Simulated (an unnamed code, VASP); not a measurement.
## LiSc in two plane-wave programs

Aim: how closely do two programs agree when they are given the same cell, functional and k mesh? The cell is generated by rule, not measured, and may not be a known phase. The cell is taken from a series of runs on this material, whose earlier steps may have relaxed, scaled, displaced or heated it; both programs get it as it stands.

Calculated with the unnamed code; plane waves, with VASP 6.6.1 beside it; PBEsol.

The structure was built from a prototype and need not be the compound's stable phase.

## 1. Set-up

The structure is cubic, space group Pm-3m (No. 221). Conventional cell: a = 3.451 Å, b = 3.451 Å, c = 3.451 Å, α = 90.00°, β = 90.00°, γ = 90.00°. Sc has 8 Li at 2.99 Å nearest. Li has 8 Sc at 2.99 Å nearest. Farther neighbours are not listed.

Coordinates:

```
Sc Li
1.0
     3.45083    0.00000    0.00000
     0.00000    3.45083    0.00000
     0.00000    0.00000    3.45083
Sc Li
1 1
Direct
  0.50000 0.50000 0.50000
  0.00000 0.00000 0.00000
```

## 2. VASP: zone-centre phonons, PBEsol

Second derivatives magnify differences that forces hide, and they need a tight electronic threshold.

Lines of VASP's logs that name or quote its potential files are left out.

Input file INCAR:

```
SYSTEM = LiSc
PREC = Accurate
ENCUT = 750
EDIFF = 1E-08
NELM = 120
ISMEAR = 1
SIGMA = 0.15
LREAL = .FALSE.
ALGO = Normal
GGA = PS
NBANDS = 13
LASPH = .TRUE.
LORBIT = 11
LWAVE = .FALSE.
LCHARG = .FALSE.
ISIF = 2
IBRION = 8
GGA_COMPAT = .FALSE.
KPAR = 2
```

Input file POSCAR:

```
LiSc
1.0
    3.4508347799      0.0000000000      0.0000000000
    0.0000000000      3.4508347799      0.0000000000
    0.0000000000      0.0000000000      3.4508347799
Sc Li
1 1
Direct
    0.5000000000      0.5000000000      0.5000000000
    0.0000000000      0.0000000000      0.0000000000
```

Input file KPOINTS:

```
Automatic mesh
0
Gamma
12 12 12
0 0 0
```

PAW data sets: Sc_sv and Li_sv (PBE family, release 64).

Launch:

```
mpirun -np 2 vasp_std
```

Numbers of over 12 decimals in the logs are rounded to 6 here.

Log:

```text
[banner, memory and clock lines left out]
running    2 mpi-ranks, on    1 nodes
 distrk:  each k-point on    1 cores,    2 groups
 distr:  one band on    1 cores,    1 groups

 POSCAR found type information on POSCAR ScLi
 POSCAR found :  2 types and       2 ions
|                                                                             |
|               ----> ADVICE to this user running VASP <----                  |
|                                                                             |
|     You enforced a specific xc type in the INCAR file but a different       |
|     [... a line on the potential file left out ...]
|     I HOPE YOU KNOW WHAT YOU ARE DOING!                                     |
|                                                                             |

 LDA part: xc-table for (Slater+PW92), standard interpolation
 POSCAR, INCAR and KPOINTS ok, starting setup
 FFT: planning ... GRIDC
 FFT: planning ... GRID_SOFT
 FFT: planning ... GRID
 WAVECAR not read
 entering main loop
       N       E                     dE             d eps       ncg     rms          rms(c)
DAV:   1     0.169442442351E+03    0.16944E+03   -0.77478E+03  2184   0.141E+03
DAV:   2    -0.309061329326E+01   -0.17253E+03   -0.16806E+03  2269   0.383E+02
DAV:   3    -0.930052035095E+01   -0.62099E+01   -0.60493E+01  3186   0.892E+01
DAV:   4    -0.978179166208E+01   -0.48127E+00   -0.47967E+00  3459   0.174E+01
DAV:   5    -0.979859358875E+01   -0.16802E-01   -0.16788E-01  3126   0.278E+00    0.582E+00
DAV:   6    -0.821212290954E+01    0.15865E+01   -0.32252E+00  3451   0.200E+01    0.134E+00
DAV:   7    -0.812294462708E+01    0.89178E-01   -0.27574E-01  3689   0.492E+00    0.758E-01
DAV:   8    -0.811889580117E+01    0.40488E-02   -0.89051E-02  3280   0.405E+00    0.477E-01
DAV:   9    -0.811145875717E+01    0.74370E-02   -0.31080E-02  3315   0.197E+00    0.774E-02
DAV:  10    -0.811128605660E+01    0.17270E-03   -0.70935E-04  3366   0.273E-01    0.157E-02
DAV:  11    -0.811128778723E+01   -0.17306E-05   -0.54468E-05  3589   0.657E-02    0.778E-03
DAV:  12    -0.811128605472E+01    0.17325E-05   -0.83306E-06  3488   0.315E-02    0.197E-03
DAV:  13    -0.811128588754E+01    0.16718E-06   -0.89517E-08  3131   0.296E-03    0.871E-04
DAV:  14    -0.811128587309E+01    0.14454E-07   -0.84862E-08  3540   0.319E-03    0.346E-05
DAV:  15    -0.811128586866E+01    0.44288E-08   -0.96165E-10  1180   0.250E-04
   1 F= -.81112859E+01 E0= -.81106764E+01  d E =-.182826E-02
 Linear response reoptimize wavefunctions to high precision
DAV:   1    -0.811128586714E+01    0.15195E-08   -0.13573E-10  1388   0.139E-04
DAV:   2    -0.811128586714E+01   -0.54570E-11   -0.39405E-11  1122   0.787E-05
 Linear response DOF=           2
 Linear response progress:
  Degree of freedom:   1/  2
       N       E                     dE             d eps       ncg     rms          rms(c)
RMM:   1    -0.760281535663E+00   -0.76028E+00   -0.66616E+01  5315   0.207E+02
RMM:   2    -0.755992971614E+00    0.42886E-02   -0.10432E-01  7695   0.416E+00    0.141E-01
RMM:   3    -0.756350712276E+00   -0.35774E-03   -0.25373E-02  9618   0.157E+00    0.352E-02
RMM:   4    -0.755082409992E+00    0.12683E-02   -0.26056E-03 10612   0.518E-01    0.278E-02
RMM:   5    -0.754902851159E+00    0.17956E-03   -0.74913E-04 11313   0.200E-01    0.881E-03
RMM:   6    -0.754977807217E+00   -0.74956E-04   -0.86548E-05 10950   0.777E-02    0.765E-03
RMM:   7    -0.755022886923E+00   -0.45080E-04   -0.24189E-05 11653   0.292E-02    0.657E-03
RMM:   8    -0.755195922024E+00   -0.17304E-03   -0.72304E-06 10507   0.172E-02    0.799E-04
RMM:   9    -0.755272225682E+00   -0.76304E-04   -0.38185E-06 11995   0.788E-03    0.164E-03
RMM:  10    -0.755255654085E+00    0.16572E-04   -0.17150E-06 11610   0.398E-03    0.111E-03
RMM:  11    -0.755250616480E+00    0.50376E-05   -0.10369E-06 12303   0.226E-03    0.921E-04
RMM:  12    -0.755251165553E+00   -0.54907E-06   -0.29489E-07 12153   0.139E-03    0.959E-04
RMM:  13    -0.755222195403E+00    0.28970E-04   -0.63102E-08 10804   0.145E-03    0.190E-04
RMM:  14    -0.755223628687E+00   -0.14333E-05    0.91819E-08 12198   0.750E-04    0.131E-04
RMM:  15    -0.755226077008E+00   -0.24483E-05    0.10697E-07 11467   0.546E-04    0.414E-05
RMM:  16    -0.755226554775E+00   -0.47777E-06    0.96763E-08 12411   0.394E-04    0.238E-05
RMM:  17    -0.755226979995E+00   -0.42522E-06    0.47799E-08 12292   0.298E-04    0.473E-06
RMM:  18    -0.755226971654E+00    0.83406E-08    0.11152E-08 12465   0.242E-04    0.767E-06
 first order change of Fermi-energy  -0.41951E-03
 force on displaced ion       1 direction 1 :  -2.975  -0.000   0.000
 Linear response progress:
  Degree of freedom:   2/  2
       N       E                     dE             d eps       ncg     rms          rms(c)
RMM:   1    -0.181919870933E+00   -0.18192E+00    0.62866E+00  6493   0.183E+01
RMM:   2    -0.192327354289E+00   -0.10407E-01   -0.30611E-02  9805   0.112E+00    0.347E-02
RMM:   3    -0.192560641155E+00   -0.23329E-03   -0.15874E-03 10938   0.220E-01    0.219E-02
RMM:   4    -0.192620438793E+00   -0.59798E-04   -0.35033E-04 11111   0.705E-02    0.644E-03
RMM:   5    -0.192649609583E+00   -0.29171E-04   -0.10893E-04 11531   0.379E-02    0.136E-03
RMM:   6    -0.192667998656E+00   -0.18389E-04   -0.66180E-05 11945   0.213E-02    0.668E-04
RMM:   7    -0.192690178371E+00   -0.22180E-04   -0.44485E-05 11982   0.145E-02    0.280E-04
RMM:   8    -0.192688054527E+00    0.21238E-05   -0.37246E-05 11660   0.105E-02    0.281E-04
RMM:   9    -0.192686414388E+00    0.16401E-05   -0.30252E-05 12316   0.810E-03    0.403E-04
RMM:  10    -0.192694319260E+00   -0.79049E-05   -0.29323E-05 11534   0.720E-03    0.192E-04
RMM:  11    -0.192697733066E+00   -0.34138E-05   -0.27942E-05 12231   0.619E-03    0.108E-04
RMM:  12    -0.192697859018E+00   -0.12595E-06   -0.27009E-05 12447   0.564E-03    0.119E-04
RMM:  13    -0.192700518972E+00   -0.26600E-05   -0.26283E-05 11579   0.546E-03    0.457E-05
RMM:  14    -0.192701561545E+00   -0.10426E-05   -0.24924E-05 12316   0.521E-03    0.290E-05
RMM:  15    -0.192702049173E+00   -0.48763E-06   -0.23995E-05 12503   0.504E-03    0.315E-05
RMM:  16    -0.192701942482E+00    0.10669E-06   -0.24141E-05 11565   0.495E-03    0.585E-05
RMM:  17    -0.192702479154E+00   -0.53667E-06   -0.23275E-05 11480   0.485E-03    0.589E-05
RMM:  18    -0.192702783896E+00   -0.30474E-06   -0.22752E-05 11199   0.476E-03    0.709E-05
RMM:  19    -0.192703648919E+00   -0.86502E-06   -0.22438E-05 11376   0.472E-03    0.594E-05
 first order change of Fermi-energy   0.14270E-03
 force on displaced ion       2 direction 1 :  -3.047  -0.000  -0.000
 Linear response finished
```

OUTCAR, selected parts (step 2):

```text
ion  position               nearest neighbor table
   1  0.500  0.500  0.500-   2 2.99   2 2.99   2 2.99   2 2.99   2 2.99   2 2.99   2 2.99   2 2.99

  LATTYP: Found a simple cubic cell.
 ALAT       =     3.4508347799

 Subroutine GETGRP returns: Found 48 space group operations
 (whereof 48 operations were pure point group operations)

The static configuration has the point symmetry O_h .

 Found     84 irreducible k-points:

   k-points           NKPTS =     84   k-points in BZ     NKDIM =     84   number of bands    NBANDS=     13

   dimension x,y,z NGX =    32 NGY =   32 NGZ =   32
   dimension x,y,z NGXF=    64 NGYF=   64 NGZF=   64

   ENCUT  =  750.0 eV  55.12 Ry    7.42 a.u.   7.71  7.71  7.71*2*pi/ulx,y,z

   NELECT =      14.0000    total number of electrons

 k-points in reciprocal lattice and weights: Automatic mesh
   0.00000000  0.00000000  0.00000000       0.001
   0.08333333  0.00000000  0.00000000       0.003
   0.16666667  0.00000000  0.00000000       0.003
   0.25000000  0.00000000  0.00000000       0.003
   0.33333333  0.00000000  0.00000000       0.003
   0.41666667  0.00000000  0.00000000       0.003
   0.50000000  0.00000000  0.00000000       0.002
   0.08333333  0.08333333  0.00000000       0.007
   0.16666667  0.08333333  0.00000000       0.014
[...]
0.50000000  0.50000000  0.41666667       0.003
   0.50000000  0.50000000  0.50000000       0.001

 average (electrostatic) potential at core
       1 -48.6700       2 -61.2619

  Total       -0.0107356     -0.0107356     -0.0107356      0.0000000     -0.0000000      0.0000000
  in kB       -0.4185675     -0.4185675     -0.4185675      0.0000000     -0.0000000      0.0000000
  external PRESSURE =      -0.4185675 kB  Pullay stress =       0.0000000 kB

  energy-cutoff  :      750.00
  volume of cell :       41.09
      direct lattice vectors                 reciprocal lattice vectors
     3.450834780  0.000000000  0.000000000     0.289784955  0.000000000  0.000000000
     0.000000000  3.450834780  0.000000000     0.000000000  0.289784955  0.000000000
     0.000000000  0.000000000  3.450834780     0.000000000  0.000000000  0.289784955

 POSITION                                       TOTAL-FORCE (eV/Angst)
 -----------------------------------------------------------------------------------
      1.72542      1.72542      1.72542         0.000000      0.000000      0.000000
      0.00000      0.00000      0.00000         0.000000      0.000000      0.000000
 -----------------------------------------------------------------------------------
    total drift:                                0.000000     -0.000000     -0.000000

 Eigenvectors and eigenvalues of the dynamical matrix
 ----------------------------------------------------

   1 f  =   11.064264 THz    69.518822 2PiTHz  369.064128 cm-1    45.758099 meV
             X         Y         Z           dx          dy          dz
      1.725417  1.725417  1.725417     0.363472   -0.000000    0.000000
      0.000000  0.000000  0.000000    -0.931605    0.000000    0.000000

   2 f  =   11.064264 THz    69.518822 2PiTHz  369.064128 cm-1    45.758099 meV
             X         Y         Z           dx          dy          dz
      1.725417  1.725417  1.725417     0.000000    0.000000   -0.363472
      0.000000  0.000000  0.000000    -0.000000    0.000000    0.931605

   3 f  =   11.064264 THz    69.518822 2PiTHz  369.064128 cm-1    45.758099 meV
             X         Y         Z           dx          dy          dz
      1.725417  1.725417  1.725417    -0.000000    0.363472    0.000000
      0.000000  0.000000  0.000000    -0.000000   -0.931605    0.000000

   4 f/i=    0.045288 THz     0.284555 2PiTHz    1.510656 cm-1     0.187297 meV
             X         Y         Z           dx          dy          dz
      1.725417  1.725417  1.725417    -0.830213    0.422653   -0.000000
      0.000000  0.000000  0.000000    -0.323913    0.164901    0.000000

   5 f/i=    0.045288 THz     0.284555 2PiTHz    1.510656 cm-1     0.187297 meV
             X         Y         Z           dx          dy          dz
      1.725417  1.725417  1.725417    -0.000000   -0.000000    0.931605
      0.000000  0.000000  0.000000     0.000000    0.000000    0.363472

   6 f/i=    0.045288 THz     0.284555 2PiTHz    1.510656 cm-1     0.187297 meV
             X         Y         Z           dx          dy          dz
      1.725417  1.725417  1.725417     0.422653    0.830213   -0.000000
      0.000000  0.000000  0.000000     0.164901    0.323913    0.000000

 ELASTIC MODULI CONTR FROM IONIC RELAXATION (kBar)
 Direction    XX          YY          ZZ          XY          YZ          ZX
 --------------------------------------------------------------------------------
 XX           0.0000      0.0000      0.0000      0.0000      0.0000      0.0000
 YY           0.0000      0.0000      0.0000      0.0000      0.0000      0.0000
 ZZ           0.0000      0.0000      0.0000      0.0000      0.0000      0.0000
 XY           0.0000      0.0000      0.0000      0.0000      0.0000      0.0000
 YZ           0.0000      0.0000      0.0000      0.0000      0.0000      0.0000
 ZX           0.0000      0.0000      0.0000      0.0000      0.0000      0.0000
 --------------------------------------------------------------------------------
```

## 3. The unnamed code: zone-centre phonons, PBEsol

The unnamed code runs on its default PAW (the set named soft_2) files.

The same cell, functional, mesh and smearing now go to the unnamed code, which takes its cutoff from its data sets.

Input file input.yaml:

```yaml
crystal:
  lattice:
    - [3.4508347799, 0.0, 0.0]
    - [0.0, 3.4508347799, 0.0]
    - [0.0, 0.0, 3.4508347799]
  atoms:
    - { symbol: Sc, position: [0.5, 0.5, 0.5] }
    - { symbol: Li, position: [0.0, 0.0, 0.0] }
kpoints:
  mp_grid: { grid: [12, 12, 12] }
hamiltonian:
  xc: pbesol
scf:
  occupations: { method: methfessel_paxton, width: 0.15 }
output:
  eigenvalues: true
phonons:
  method: dfpt
```

Launch:

```
dft run input.yaml --threads 4 --pin off --max-ram 7168MiB --backend cpu --events-out ev --progress --plain --runs-dir out
```

Log:

```text
Engine: dft, aarch64-unknown-linux-gnu
Pseudopotentials: kind: paw
Pseudopotential: Sc, paw, valence charge 11, recommended cutoff 420 eV (normal), Sc.paw
Pseudopotential: Li, paw, valence charge 3, recommended cutoff 420 eV (normal), Li.paw
Functional definition: PBEsol
  exchange = pbesol_x
  correlation = pbesol_c
Crystal: 2 atoms, lattice volume = 41.093 Å³
Basis set: ecut = 420 eV, 799 PW (Γ), exchange–correlation on 48×48×48 points (8 copies of the dense FFT grid, shifted against one another)
Bands: 11, of which v1, the nominal top of the filled ones, is band 7 counted from 1 (6 counted from 0)
Symmetry: 48 space group operations
k-points: 196 of 1728 (irreducible under 8 space group operations, time reversal used)
Non-local potential: Sc, projectors of the file, l = 0: 3, l = 1: 2, l = 2: 3, l = 3: 1
Non-local potential: Li, projectors of the file, l = 0: 3, l = 1: 2, l = 2: 1
PAW form: soft (Blöchl's): semilocal exchange-correlation on the pseudo side does not see the compensation charge
PAW frozen core: Sc, regenerated for the run's functional, and the local potential with it (the file was generated under x = pbe(κ = 0.804, μ = 0.219515), c = pbe(β = 0.066725))
PAW one-centre angular grid: Sc, 590 points (default); XC on 64 Gauss nodes
PAW one-centre angular grid: Li, 110 points (default); XC on 64 Gauss nodes
Initial density: superposition of atomic densities (neutral atoms: chi_scale 0, normalization atom), corrected by the library's trained network
Initial wavefunctions: pseudopotential atomic-orbital guess
Functional: x = pbesol(κ = 0.804, μ = 0.123457), c = pbesol(β = 0.046)
SCF iter   1: F=—  HF=-2313.906001 eV  |F-HF|=—  |Δ(HF+E_count)|=         —  Δρ=4.05e-3  dr2=7.17e-3  ethr=1.77e-3  ⟨swp⟩=4.0  Hψ=9934  notcnv=0
preconditioner: auto → none  [metal: Δε(μ)=0.005 eV  Ē_g=2.786 eV  σ=0.150 eV  W_gap=0.03  n_scr=6 (ndim 8)  ℏωp=11.6 eV  f_vac=0.000  D(μ)=3.03/eV (n_scr^D=32)  sad-step TF]
SCF iter   2: F=—  HF=-2313.903460 eV  |F-HF|=—  |Δ(HF+E_count)|=   2.54e-3  S|Δr|=    0.00e0  Δρ=1.46e-3  dr2=7.90e-4  ethr=5.12e-5  ⟨swp⟩=1.8  Hψ=4525  notcnv=0
SCF iter   3: F=—  HF=-2313.903190 eV  |F-HF|=—  |Δ(HF+E_count)|=   2.70e-4  S|Δr|=    0.00e0  Δρ=4.90e-4  dr2=1.04e-4  ethr=5.64e-6  ⟨swp⟩=2.1  Hψ=2449  notcnv=0
SCF iter   4: F=—  HF=-2313.903174 eV  |F-HF|=—  |Δ(HF+E_count)|=   1.62e-5  S|Δr|=    0.00e0  Δρ=1.30e-4  dr2=7.67e-6  ethr=7.46e-7  ⟨swp⟩=2.9  Hψ=3644  notcnv=0
SCF iter   5: F=—  HF=-2313.903174 eV  |F-HF|=—  |Δ(HF+E_count)|=   6.75e-7  S|Δr|=    0.00e0  Δρ=2.18e-5  dr2=1.79e-7  ethr=5.48e-8  ⟨swp⟩=2.5  Hψ=3147  notcnv=0
SCF iter   6: F=—  HF=-2313.903174 eV  |F-HF|=—  |Δ(HF+E_count)|=   6.44e-7  S|Δr|=    0.00e0  Δρ=1.63e-6  dr2=4.88e-10  ethr=1.28e-9  ⟨swp⟩=2.8  Hψ=3599  notcnv=0
SCF iter   7: F=-2313.903174 eV  HF=-2313.903174 eV  |F-HF|=2.73e-12  |Δ(HF+E_count)|=  4.72e-10  S|Δr|=    0.00e0  Δρ=1.65e-7  dr2=6.22e-12  ethr=1.00e-12  ⟨swp⟩=3.7  Hψ=9454  notcnv=0
SCF 1 converged in 7 iterations: F = -2313.903174 eV  dr2 = 6.22e-12
  greatest PAW one-centre occupation: 1.000 electrons in one spin orbital (limit 2), on the Li atom at site 1 (counted from 0), in its partial waves of l = 0
DFPT response loops at Γ: preconditioner auto → Kerker (q_TF=auto, 2.280 Å⁻¹) (partly filled bands, converged f_vac=0.000); β = 1.00, the filter's whole step (`scf.mixing.beta` (0.50) is not read by the response loops under this deck's `scf.mixing.preconditioner`; to damp them name `kerker` or `kerker_dos`, under which they read `scf.mixing.beta`, and type it under 1.00, their step now; both keys bind the ground state too); Broyden in place of MSR1
SCF converged after 7 iterations
Stability not checked: this state was not tested for a lower state beside it, because cold or Methfessel-Paxton smearing, or corrected tetrahedra, fill the levels in a way that the test cannot read (fill_not_monotonic; see scf.lower_state_search)
Free energy (F): -2313.903174 eV
Harris-Foulkes:  -2313.903174 eV  (|F-HF|=2.73e-12)
Internal energy: -2313.901359 eV  (E = F + TS)
E sigma→0 (E₀):  -2313.902720 eV
Entropy (-TS):   -0.001815 eV (-0.907 meV/atom)
Fermi energy:    6.120575 eV
--- Per-component energies (eV) ---
  E_band       = -278.357736
  E_kinetic    = 281.006156
  E_local      = -1061.583707  (includes V_loc(G=0)·N_el)
  E_nonlocal   = 51.379975
  E_hartree    = 359.373395
  E_xc         = -112.677303
  E_vxc        = -140.607150  (∫ρ·V_xc dr)
  E_paw        = -951.534418  (= ΣΔE_a)
  E_vpaw       = -127.299894  (= ΣTr[D̂ρ^β])
  E_aug_tail   = 0.000024  (compensation charges beyond the density's cutoff)
  E_ewald      = -879.994507
  E_core_change = 0.129025  (= ΣΔE_core)
  E_smearing   = -0.001815  (= −TS)
  E_closure    = -0.000000  (closes the sum)
  Σ components = -2313.903174   (vs F -2313.903174, Δ=0.00e0)
--- Band table (eV; the first three rows and the last of 196) ---
  k-point 0: bands = [... 3 lower, -22.2367, -22.2367, 1.5418, 6.1072, 6.1072, 8.7186, 8.7186, 8.7186]
  k-point 1: bands = [... 3 lower, -22.2360, -22.2360, 1.6271, 6.1087, 6.1356, 8.6074, 8.6074, 8.7252]
  k-point 2: bands = [... 3 lower, -22.2340, -22.2340, 1.8758, 6.0884, 6.2150, 8.3424, 8.3424, 8.7434]
  k-point 195: bands = [... 3 lower, -22.3314, -22.3314, 5.3863, 5.3863, 5.3863, 9.4050, 9.4050, 10.5309]
--- Phonons (Γ-DFPT): 2 representative perturbations + reference, on 196 of 1728 k-points (Σ response iterations 6) ---
  k mesh reduced under 8 symmetry operations, with k and −k counted as one. Each operation leaves every solved perturbation unchanged. A smaller set is not used because it would not reduce the number of displacements times k-points to solve
  ASR residual: 1.493e-4 → 0.000e0 eV/Å²; symmetrization residual: 1.621e-7 eV/Å²
  ASR residual per site (eV/Å²): 1.49e-4 4.69e-6
  Γ frequencies (cm⁻¹): 0.00 0.00 0.00 365.89 365.89 365.89
  non-analytic LO–TO correction: not included (Born effective charges unavailable; polar crystals: no LO–TO splitting at Γ)
```

The job ended after 6.4 s (4 threads of Arm Neoverse V2, shared host).

Reading the cycles: dr2 is the Hartree energy of the density residual (eV), the measure of convergence; HF is the Harris–Foulkes estimate of the energy, which meets the free energy F at convergence.

## 4. Comparison

Known differences besides the potentials themselves: the cutoff is 420 eV in the unnamed code and 750 eV in VASP; the unnamed code makes its cores anew for this functional, VASP keeps those of its PBE data sets. Total energies have different zeros and are not compared.

The two programs side by side:

```tsv
quantity	unnamed code	VASP	difference
optical mode 1 to 3 (cm⁻¹)	365.9	369.1	-0.86 %
```

Modes are paired by rising frequency, not by their patterns, so a pair may set unlike modes beside each other; they are those without the splitting of longitudinal modes.

## 5. What came out

```json
{
 "r.m.s. difference of the optical zone-centre modes, each program's sorted by frequency (zone-centre phonons, PBEsol)": "3.2 cm⁻¹",
 "difference in optical mode 1 to 3 (zone-centre phonons, PBEsol)": "-0.9 %"
}
```

What this shows: The r.m.s. difference of the optical zone-centre modes, each program's sorted by frequency is 3.2 cm⁻¹ (zone-centre phonons, PBEsol). Among the rows given in per cent, the largest difference of the zone-centre phonons, PBEsol pair is in optical mode 1 to 3, -0.9 %. How closely two codes agree says nothing of how well the functional describes the real material.

[Lines on the potential files, build, host, timing and source positions are cut from VASP's logs without a mark.]

[Logs are printed without paths, hosts, clocks, repeated set-up lines and the standing remarks that a program may print on its own settings, such as how far it seeks lower states.]

[Hosts, paths, dates, database ids (printed as entryN), source tags and the programs' standing remarks are cut or masked in the printed files.]

[VASP runs that did not converge can be left out without a line of their own.]
